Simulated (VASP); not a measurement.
Method: PBE GGA, VASP's PBE PAW potentials (set 64) (plane waves; VASP).

A VASP calculation is set up with these files.

### KPOINTS
```
K-points
0
Gamma
 8 8 5
0 0 0
```

File POSCAR:
```
MnSb
1.0
  2.1063000000  -3.6482190000   0.0000000000
  2.1063000000   3.6482190000   0.0000000000
  0.0000000000   0.0000000000   5.9058000000
Mn Sb
2 2
Cart
  0.0000000000   0.0000000000   2.9529000000
  0.0000000000   0.0000000000   0.0000000000
  2.1063000000   1.2160754321   1.4764500000
  2.1063000000  -1.2160754321   4.4293500000
```

INCAR:
```
! general
SYSTEM   =  MnSb
PREC     =  Accurate
ENCUT    =  700   ! plane-wave cut-off (eV)
LREAL    =  .FALSE.   ! projection in real space or not
LASPH    =  .TRUE.   ! aspherical one-centre terms

! electronic loop
EDIFF    =  1E-6   ! SCF stop (eV)
NELM     =  100   ! most electronic steps
ALGO     =  Normal   ! blocked Davidson
LMAXMIX  =  4   ! l cut-off of mixed one-centre charges

! smearing
ISMEAR   =  1   ! Methfessel-Paxton
SIGMA    =  0.1   ! width (eV)

! functional
GGA      =  PE   ! PBE

! spin
ISPIN    =  2   ! spin-polarised
MAGMOM   =  2*3.6 2*0.0

! ions
ISIF     =  2   ! forces and stress, cell fixed

! output
LWAVE    =  .FALSE.
LCHARG   =  .FALSE.
LORBIT   =  10
```

POTCAR, in this order: Mn_pv Sb (PBE.64 set). Program: vasp_std.

Output

OSZICAR:
```
       N       E                     dE             d eps       ncg     rms          rms(c)
DAV:   1     0.351763056132E+03    0.35176E+03   -0.21819E+04  3336   0.169E+03
DAV:   2    -0.794439120930E+01   -0.35971E+03   -0.34852E+03  3190   0.421E+02
DAV:   3    -0.276002492581E+02   -0.19656E+02   -0.18892E+02  3758   0.102E+02
DAV:   4    -0.281234980930E+02   -0.52325E+00   -0.52123E+00  3510   0.156E+01
DAV:   5    -0.281329474018E+02   -0.94493E-02   -0.94457E-02  3676   0.261E+00    0.141E+01
DAV:   6    -0.297800728637E+02   -0.16471E+01   -0.34489E+01  3358   0.563E+01    0.223E+01
DAV:   7    -0.260425476807E+02    0.37375E+01   -0.13507E+01  3248   0.399E+01    0.626E+00
DAV:   8    -0.261918309344E+02   -0.14928E+00   -0.79457E-01  3290   0.489E+00    0.305E+00
DAV:   9    -0.261884058585E+02    0.34251E-02   -0.20967E-01  3414   0.377E+00    0.158E+00
DAV:  10    -0.261931616273E+02   -0.47558E-02   -0.21232E-02  3312   0.930E-01    0.992E-01
DAV:  11    -0.261959067019E+02   -0.27451E-02   -0.37275E-03  3638   0.534E-01    0.481E-01
DAV:  12    -0.261966082861E+02   -0.70158E-03   -0.23048E-03  3594   0.414E-01    0.151E-01
DAV:  13    -0.261965975457E+02    0.10740E-04   -0.31947E-04  3426   0.129E-01    0.113E-01
DAV:  14    -0.261966282729E+02   -0.30727E-04   -0.14490E-04  3472   0.103E-01    0.408E-02
DAV:  15    -0.261966305031E+02   -0.22303E-05   -0.82968E-06  3208   0.232E-02    0.150E-02
DAV:  16    -0.261966303300E+02    0.17311E-06   -0.11195E-06  1796   0.922E-03
   1 F= -.26196630E+02 E0= -.26196481E+02  d E =-.446695E-03  mag=     7.0757
```

### OUTCAR
```
------------------------ aborting loop because EDIFF is reached ----------------------------------------
  FORCE on cell =-STRESS in cart. coord.  units (eV):
  Direction    XX          YY          ZZ          XY          YZ          ZX
  --------------------------------------------------------------------------------------
  Total       -2.6248785     -2.6248791     -3.2992292      0.0000000      0.0000000      0.0000000
  in kB      -46.3350820    -46.3350917    -58.2389064      0.0000000      0.0000000      0.0000000
  external PRESSURE =     -50.3030267 kB  Pullay stress =       0.0000000 kB
  volume of cell :       90.76
      direct lattice vectors                 reciprocal lattice vectors
     2.106300000 -3.648219000  0.000000000     0.237383089 -0.137053176  0.000000000
     2.106300000  3.648219000  0.000000000     0.237383089  0.137053176  0.000000000
     0.000000000  0.000000000  5.905800000     0.000000000  0.000000000  0.169325070
 POSITION                                       TOTAL-FORCE (eV/Angst)
 -----------------------------------------------------------------------------------
      0.00000      0.00000      2.95290         0.000000     -0.000000      0.000000
      0.00000      0.00000      0.00000         0.000000     -0.000000      0.000000
      2.10630      1.21608      1.47645         0.000000      0.000000      0.000000
      2.10630     -1.21608      4.42935        -0.000000     -0.000000     -0.000000
 -----------------------------------------------------------------------------------
    total drift:                               -0.000000     -0.000000      0.000000
  FREE ENERGIE OF THE ION-ELECTRON SYSTEM (eV)
  ---------------------------------------------------
  free  energy   TOTEN  =       -26.1966303300 eV

  energy  without entropy=      -26.1961836355  energy(sigma->0) =      -26.19648143

 total charge

# of ion       s       p       d       tot
------------------------------------------
    1        0.266   6.191   4.999  11.456
    2        0.266   6.191   4.999  11.456
    3        1.149   1.243   0.034   2.427
    4        1.149   1.243   0.034   2.427
--------------------------------------------------
tot          2.830  14.869  10.067  27.766

 magnetization (x)

# of ion       s       p       d       tot
------------------------------------------
    1        0.040   0.026   3.505   3.572
    2        0.040   0.026   3.505   3.572
    3        0.016  -0.150   0.006  -0.128
    4        0.016  -0.150   0.006  -0.128
--------------------------------------------------
tot          0.113  -0.248   7.021   6.887
```
(Selected blocks of OUTCAR.)

File OUTCAR:
```
 val. band max:        7.0736600642   @ k =   0.1250  -0.0000   0.0000

 cond. band min:       7.0809011983   @ k =   0.1250   0.1250   0.4000


 Fermi energy:         7.0764081230

 spin component 1

 k-point     1 :       0.0000    0.0000    0.0000
  band No.  band energies     occupation
      1     -42.9886      1.00000
      2     -42.9886      1.00000
      3     -42.9830      1.00000
      4     -42.9830      1.00000
      5     -42.7958      1.00000
      6     -42.7341      1.00000
      7      -4.1273      1.00000
      8      -1.4075      1.00000
      9       1.7030      1.00000
     10       3.3061      1.00000
     11       3.3061      1.00000
     12       3.8291      1.00000
     13       4.1324      1.00000
     14       4.1324      1.00000
     15       4.4013      1.00000
     16       4.4013      1.00000
     17       5.0495      1.00000
     18       5.0495      1.00000
     19       6.2832      1.00000
     20       7.5362     -0.00000
     21       7.5362     -0.00000
     22       9.1342      0.00000
     23       9.1342      0.00000
     24       9.5011      0.00000
     25      10.0028      0.00000
     26      10.8321      0.00000

 k-point     2 :       0.1250   -0.0000    0.0000
  band No.  band energies     occupation
      1     -42.9888      1.00000
      2     -42.9886      1.00000
      3     -42.9831      1.00000
      4     -42.9830      1.00000
      5     -42.7957      1.00000
      6     -42.7341      1.00000
      7      -3.9715      1.00000
      8      -1.4032      1.00000
      9       1.8883      1.00000
     10       3.3278      1.00000
     11       3.3485      1.00000
     12       3.7844      1.00000
     13       4.0581      1.00000
     14       4.0943      1.00000
     15       4.3232      1.00000
     16       4.4353      1.00000
     17       5.0218      1.00000
     18       5.0484      1.00000
     19       6.2465      1.00000
     20       6.3787      1.00000
...
```

The moments were started parallel, and other spin orders were not tried in this run. Unless said otherwise, spin-orbit coupling is left out, though it shifts the bands of the heavy elements here.

The compound is MnSb in the NiAs type structure. The cell was not relaxed at this level. The run is one of a series of settings (ENCUT = 700 against the base run), some of them coarse on purpose.
